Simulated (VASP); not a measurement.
VASP input:

File POSCAR:
```
CuI
1
    0.0000000000     3.0855000000     3.0855000000
    3.0855000000     0.0000000000     3.0855000000
    3.0855000000     3.0855000000     0.0000000000
Cu I
1 1
Direct
  0.0000000000   0.0000000000   0.0000000000
  0.2500000000   0.2500000000   0.2500000000
```

**INCAR**
```
SYSTEM = CuI
PREC = Accurate
ENCUT = 400
EDIFF = 1E-6
NELM = 100
ALGO = Normal
LREAL = .FALSE.
LASPH = .TRUE.
ISMEAR = 0
SIGMA = 0.05
GGA = PE
LMAXMIX = 4
LWAVE = .FALSE.
LCHARG = .FALSE.
ISIF = 2
LSORBIT = .TRUE.
MAGMOM = 0 0 0 0 0 0
GGA_COMPAT = .FALSE.
```

KPOINTS:
```
Automatic mesh
0
Gamma
6 6 6
0 0 0
```

POTCAR, in this order: Cu I (PBE.64 set). Program: vasp_std.

Output

**standard output**
```
 POSCAR found type information on POSCAR CuI
 POSCAR found :  2 types and       2 ions
 Reading from existing POTCAR

 -----------------------------------------------------------------------------
|                                                                             |
|     EEEEEEE  RRRRRR   RRRRRR   OOOOOOO  RRRRRR      ###     ###     ###     |
|     E        R     R  R     R  O     O  R     R     ###     ###     ###     |
|     E        R     R  R     R  O     O  R     R     ###     ###     ###     |
|     EEEEE    RRRRRR   RRRRRR   O     O  RRRRRR       #       #       #      |
|     E        R   R    R   R    O     O  R   R                               |
|     E        R    R   R    R   O     O  R    R      ###     ###     ###     |
|     EEEEEEE  R     R  R     R  OOOOOOO  R     R     ###     ###     ###     |
|                                                                             |
|     ERROR: Noncollinear calculations require that VASP is compiled          |
|     without the flag -DNGXhalf and-DNGZhalf.                                |
|     You probably tried to run a noncollinear calculation                    |
|     (LNONCOLLINEAR=T) with the executable vasp_std. Use vasp_ncl            |
|     instead!                                                                |
|                                                                             |
|       ---->  I REFUSE TO CONTINUE WITH THIS SICK JOB ... BYE!!! <----       |
|                                                                             |
 -----------------------------------------------------------------------------
```

Q: From input and log, find the fault in this run and mend it.

A: The cause: LSORBIT needs the non-collinear program vasp_ncl. VASP stops with an error: ERROR: Noncollinear calculations require that VASP is compiled without the flag -DNGXhalf and-DNGZhalf. You probably tried to run a noncollinear calculation (LNONCOLLINEAR=T) with the executable vasp_std. Use vasp_ncl instead! ----> I REFUSE TO CONTINUE WITH THIS SICK JOB ... BYE!!! <---- To mend it, run vasp_ncl.

The mended run (PBE GGA with spin-orbit coupling, plane waves, VASP's PBE PAW potentials (set 64)) converges, and its OSZICAR ends with
```
   1 F= -.56801399E+01 E0= -.56801399E+01  d E =-.810035E-15  mag=    -0.0000    -0.0000    -0.0000
```

The compound is CuI in the zinc blende structure. The cell was not relaxed at this level.
